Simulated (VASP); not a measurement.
VASP runs on HgTe (space group F-43m) share one base input (PBE GGA, plane waves, VASP's PBE PAW potentials (set 64)) and change the settings named in each case.

### POSCAR
```
HgTe
1
    0.0000000000     3.3452570000     3.3452570000
    3.3452570000     0.0000000000     3.3452570000
    3.3452570000     3.3452570000     0.0000000000
Hg Te
1 1
Direct
  0.0000000000   0.0000000000   0.0000000000
  0.2500000000   0.2500000000   0.2500000000
```

**KPOINTS**
```
K-points
0
Gamma
 7 7 7
0 0 0
```

### INCAR
```
SYSTEM = HgTe
PREC = Accurate; ENCUT = 300; LREAL = F
LASPH = T
EDIFF = 1E-6; NELM = 100; ALGO = Normal
LMAXMIX = 6
ISMEAR = 0; SIGMA = 0.2
GGA = PE
ISIF = 2
LWAVE = F; LCHARG = F
```

POTCAR, in this order: Hg Te (PBE.64 set). Program: vasp_std.

```
change                                                                                                              E(σ→0) (eV/atom)  pressure (GPa)  −TS (eV)
------------------------------------------------------------------------------------------------------------------  ----------------  --------------  --------
base run                                                                                                                     -1.8224           -0.76   -0.0015
GGA removed, POTCAR Hg Te (LDA.64 set)                                                                                       -2.4632           -4.16   -0.0015
GGA_COMPAT = .FALSE., LNONCOLLINEAR = .TRUE., LSORBIT = .TRUE., MAGMOM = 0.0 0.0 0.0 0.0 0.0 0.0, program vasp_ncl           -2.0180           -0.94   -0.0015
KPOINTS 3×3×3 Γ-centred mesh                                                                                                 -1.6948            0.33   -0.0114
```
 Energies of different potentials or functionals have different zeros. Unless said otherwise, spin-orbit coupling is left out, though it shifts the bands of the heavy elements here.

Left out are runs that ran out of time, are held back, or changed the cell or the kind of run, fixed moments of cells without a moment, rows past the twelfth, gaps on odd meshes, pressures of charged cells and columns that move by less than the noise.

The structure comes from a computed database's HgTe entry; how it stands against other phases isn't given here. The cell was not relaxed at this level, its lattice was scaled by up to 2.5 %.
